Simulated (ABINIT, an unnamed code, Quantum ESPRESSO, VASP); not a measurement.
# One structure in several programs: Ca (Fm-3m, 1 atom in the cell)

Self-consistent single point.

```xyz
1
Lattice="0.0000 2.7900 2.7900 2.7900 0.0000 2.7900 2.7900 2.7900 0.0000" Properties=species:S:1:pos:R:3 pbc="T T T"
Ca     0.0000     0.0000     0.0000
```

All programs got the same cell, k-point mesh and kind of occupations (in the unnamed code's words: kpoints.mp_grid.grid = 8 8 8; scf.occupations.method = gaussian; scf.occupations.width = 0.0147 Ry); potentials, basis and cutoffs are each program's usual ones.

```csv
code,model,pressure (GPa),cutoff
ABINIT,"PBE, PAW (JTH v2.0 PBE PAW)",-0.56,40 Ry
Quantum ESPRESSO,"PBE, PseudoDojo standard norm-conserving (PBE) pseudopotentials",-0.49,70 Ry
unnamed code,"PBE, default PAW files",-0.48,default
VASP,"PBE, VASP's PBE PAW potentials (set 64)",-0.62,300 eV
```

The spread over the programs that give each value: pressure within 0.14 GPa.

The starting cell has typed, rounded lattice constants, without a prior relaxation at this level.

Question: Why do the programs differ, and what cannot be compared?

Answer: Differences of this kind can come from the potentials, where these differ, and from what each basis and cutoff leave unconverged. The zero of total energies and Fermi levels follows the potentials and each program's conventions, so they are not compared here. The unnamed code's pressure is given at a fixed set of plane waves, as the other plane-wave codes print theirs.

VASP's run is marked for a possible Pulay error in its stress at this cutoff; no cutoff test was made.

Left out of this page: GPAW, CP2K, PySCF, Elk, FLEUR and SIESTA (not drawn, or without a comparable value).

The unnamed code is an electronic-structure program.

Keys are those of the unnamed code.
